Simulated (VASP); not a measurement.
```yaml
crystal:
  lattice:
    - [3.75132, 0.00000, 0.00000]
    - [-1.87566, 3.24874, 0.00000]
    - [0.00000, 0.00000, 3.66110]
  atoms:
    - { symbol: Au, position: [0.00000, 0.00000, 0.00000] }
    - { symbol: I, position: [0.66667, 0.33333, 0.50000] }
```

The base run (VASP): PBE GGA, plane waves, VASP's PBE PAW potentials (set 64). Run with 400 eV cut-off, 7×7×7 Γ-centred mesh, Gaussian smearing of 0.050 eV, potentials Au I.

One setting is varied; ΔE counts from the most expensive setting. The base run took about 4 core-seconds. Costs are core time on shared hosts, one run each; read them as rough ratios.

The pressure holds an error from the finite cut-off (Pulay stress). It is large at 200 eV and small at high cut-offs, but doesn't fall steadily in between.

```tsv
setting	cost over the base run	electronic steps	ΔE (meV/atom)	pressure (GPa)
ENCUT = 200	within a factor of 2	12	40.6	9.54
ENCUT = 275	within a factor of 2	12	-4.0	19.49
ENCUT = 350	within a factor of 2	12	0.2	19.27
ENCUT = 325	within a factor of 2	12	-0.8	19.17
base run	reference	12	0.0	19.54
ENCUT = 525	within a factor of 2	12	0.0	19.53
ENCUT = 700	?	12	0.0	?
ENCUT = 750	about 3 times	12	0.0	19.57
```

Question: Complete the blanks.

Answer: 
- ENCUT = 700, cost over the base run: about 2 times
- ENCUT = 700, pressure (GPa): 19.58

Left out are runs that failed, have no time on record or changed the cell.

The structure was generated: AuI was put into the WC type (P-6m2), which need not be its known phase. The cell was not relaxed at this level.
